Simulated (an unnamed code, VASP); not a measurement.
# AgW (Ag-W stack, (111) layers): VASP beside the unnamed code, part 2 of 2

Aim: how closely do two programs agree when they are given the same cell, functional and k mesh? The structure shown is the end of the unnamed-code relaxation below.

VASP 6.6.1 and the unnamed code.

So far: The structure; the unnamed code: relaxation, LDA; VASP: single point, LDA.

### Step 3. VASP: single point, LDA (continued)

Level of this step: VASP Kohn-Sham DFT of a periodic cell, LDA, VASP PAW LDA potentials, recommended; plane waves and PAW (Ag, W_sv) (VASP).

Numbers of over 12 decimals in the logs are rounded to 6 here.

OUTCAR, selected parts (step 3):

```text
 ion  position               nearest neighbor table
   1  0.000  0.000  0.192-   2 2.85   2 2.85   2 2.85
   2  0.333  0.667  0.276-   1 2.85   1 2.85   1 2.85

----------------------------------------------------------------------------------------

  volume of cell :     177.3610

  direct lattice vectors                    reciprocal lattice vectors
     2.685502167  0.000000000  0.000000000     0.372369835  0.214987825  0.000000000
    -1.342751084  2.325713099  0.000000000     0.000000000  0.429975649  0.000000000
     0.000000000  0.000000000 28.397266174     0.000000000  0.000000000  0.035214657

 Following reciprocal coordinates:
            Coordinates               Weight
  0.000000  0.000000  0.000000      1.000000
  0.083333  0.000000  0.000000      6.000000
  0.166667  0.000000  0.000000      6.000000
  0.250000  0.000000  0.000000      6.000000
  0.333333 -0.000000  0.000000      6.000000
  0.416667  0.000000  0.000000      6.000000
  0.500000  0.000000  0.000000      3.000000
  0.083333  0.083333  0.000000      6.000000
  0.166667  0.083333  0.000000     12.000000
  0.250000  0.083333  0.000000     12.000000
  0.333333  0.083333  0.000000     12.000000
  0.416667  0.083333  0.000000     12.000000
  0.166667  0.166667  0.000000      6.000000
  0.250000  0.166667  0.000000     12.000000
  0.333333  0.166667  0.000000     12.000000
  0.416667  0.166667  0.000000      6.000000
  0.250000  0.250000  0.000000      6.000000
  0.333333  0.250000  0.000000     12.000000
  0.333333  0.333333  0.000000      2.000000
   k-points           NKPTS =     19   k-points in BZ     NKDIM =     19   number of bands    NBANDS=     20
   number of dos      NEDOS =    301   number of ions     NIONS =      2
   total plane-waves  NPLWV =  86400
   dimension x,y,z NGX =    20 NGY =   20 NGZ =  216
   dimension x,y,z NGXF=    40 NGYF=   40 NGZF=  432
   ions per type =               1   1
   NGX,Y,Z   is equivalent  to a cutoff of  12.38, 12.38, 12.65 a.u.
   NGXF,Y,Z  is equivalent  to a cutoff of  24.76, 24.76, 25.29 a.u.
 SYSTEM =  unknown system
[...]
16       0.4330      0.00000
     17       1.7474      0.00000
     18       3.3872      0.00000
     19       3.8974      0.00000
     20       4.5121      0.00000

 k-point    10 :       0.2500    0.0833    0.0000
  band No.  band energies     occupation
      1     -75.7658      2.00000
      2     -40.4649      2.00000
      3     -40.3906      2.00000
      4     -39.7438      2.00000
      5      -8.8847      2.00000
      6      -8.3812      2.00000
      7      -7.6267      2.00000
      8      -7.0098      2.00000
      9      -6.5302      2.00000
     10      -5.9723      2.00000
     11      -5.3731      2.00000
     12      -3.7967      2.00000
     13      -2.9971      2.00000
     14      -1.2849      0.00000
     15      -0.0093      0.00000
     16       1.3193      0.00000
     17       2.6713      0.00000
     18       4.4966      0.00000
     19       5.0153      0.00000
     20       5.6168      0.00000

 k-point    11 :       0.3333    0.0833    0.0000
  band No.  band energies     occupation
      1     -75.7322      2.00000
      2     -40.7683      2.00000
      3     -40.3393      2.00000
      4     -39.8355      2.00000
      5      -9.1209      2.00000
      6      -8.5533      2.00000
      7      -7.5960      2.00000
      8      -6.6726      2.00000
      9      -6.4038      2.00000
     10      -5.9490      2.00000
     11      -4.7075      2.00000
     12      -3.4743      2.00000
     13      -1.4931      0.00000
     14      -0.5581      0.00000
     15      -0.1216      0.00000
     16       3.0827      0.00000
     17       3.7977      0.00000
     18       5.8247      0.00000
     19       6.4190      0.00000
     20       6.6859      0.00000

 k-point    12 :       0.4167    0.0833    0.0000
  band No.  band energies     occupation
      1     -75.7127      2.00000
      2     -40.9394      2.00000
      3     -40.3093      2.00000
      4     -39.8878      2.00000
      5      -9.2794      2.00000
      6      -8.6952      2.00000
      7      -7.6461      2.00000
      8      -6.7543      2.00000
      9      -6.4398      2.00000
     10      -5.5450      2.00000
     11      -4.6011      2.00000
     12      -2.4944      1.43934
     13      -0.6580      0.00000
     14      -0.4215      0.00000
     15       0.9589      0.00000
     16       3.5365      0.00000
     17       4.3893      0.00000
     18       5.9500      0.00000
     19       7.5412      0.00000
     20       8.2330      0.00000

------------------------ aborting loop because EDIFF is reached ----------------------------------------

  FORCE on cell =-STRESS in cart. coord.  units (eV):
  Direction    XX          YY          ZZ          XY          YZ          ZX
  --------------------------------------------------------------------------------------
  augment   155.32594   155.32592   154.82279    -0.00002    -0.00000     0.00000
  -------------------------------------------------------------------------------------
  Total        0.1747096      0.1747096      0.0575498      0.0000000      0.0000000      0.0000000
  in kB        1.5782263      1.5782263      0.5198716      0.0000000      0.0000000      0.0000000
  external PRESSURE =       1.2254414 kB  Pullay stress =       0.0000000 kB

 VOLUME and BASIS-vectors are now :
 -----------------------------------------------------------------------------
  energy-cutoff  :      520.00
  volume of cell :      177.36
      direct lattice vectors                 reciprocal lattice vectors
     2.685502167  0.000000000  0.000000000     0.372369835  0.214987825  0.000000000
    -1.342751084  2.325713099  0.000000000     0.000000000  0.429975649  0.000000000
     0.000000000  0.000000000 28.397266174     0.000000000  0.000000000  0.035214657

 POSITION                                       TOTAL-FORCE (eV/Angst)
 -----------------------------------------------------------------------------------
      0.00000      0.00000      5.45420        -0.000000      0.000000     -0.031716
     -0.00000      1.55048      7.84443         0.000000     -0.000000      0.031716
 -----------------------------------------------------------------------------------
    total drift:                                0.000000     -0.000000      0.000162

  FREE ENERGIE OF THE ION-ELECTRON SYSTEM (eV)
  ---------------------------------------------------
  free  energy   TOTEN  =       -15.1808032707 eV

  energy  without entropy=      -15.1620482217  energy(sigma->0) =      -15.17142575

 vacuum level on the upper side and lower side of the slab         3.346         2.265

[... 7 further parts left out ...]
```

The run ends at a pressure of 0.12 GPa, with forces up to 0.032 eV/Å.

### Step 4. Differences

Known differences besides the potentials themselves: the two LDA forms differ slightly; the unnamed code cuts the interaction across the vacuum, VASP repeats the sheet with a dipole correction (LDIPOL); the data sets hold 33 valence electrons in the unnamed code (on its PAW soft_1 files) and 25 in VASP; the cutoff is 420 eV in the unnamed code and 520 eV in VASP; VASP's log shows a relativistic correction to its local exchange, the unnamed code's none. Total energies have different zeros and are not compared.

The largest component of a force difference here is 33 meV/Å. Where the cell holds vacuum, a pressure given here is an average over it and none of the material.

### Step 5. What came out

```json
{
 "r.m.s. force difference (single point, LDA)": "19 meV/Å"
}
```

What this shows: The r.m.s. force difference is 19 meV/Å (single point, LDA), beyond the 12 meV/Å picked in this series as the mark of a large difference. The data sets hold unlike numbers of valence electrons (33 in the unnamed code and 25 in VASP), so part of the differences may come from the potentials. What causes the difference of the single point, LDA pair stays open here. How closely two codes agree says nothing of how well the functional describes the real material.

Measured cost of the runs behind these results (LDA, AgW, 2 atoms, k-mesh 12×12×1), on shared hosts:

| program | run | cutoff | hardware | wall time |
| --- | --- | --- | --- | --- |
| VASP | SCF | 520 eV | 1 MPI rank of an x86-64 processor (model not recorded) | not given |
| unnamed code | cell relaxation | 420 eV | 4 threads of Intel Xeon Platinum 8488C (Sapphire Rapids) | 14 s |

[Lines on the potential files, build, host, timing and source positions are cut from VASP's logs without a mark.]

[Logs are printed without paths, hosts, clocks, repeated set-up lines and the standing remarks that a program may print on its own settings, such as how far it seeks lower states.]

[Hosts, paths, dates, database ids (printed as entryN), source tags and the programs' standing remarks are cut or masked in the printed files.]

[VASP runs that did not converge can be left out without a line of their own.]
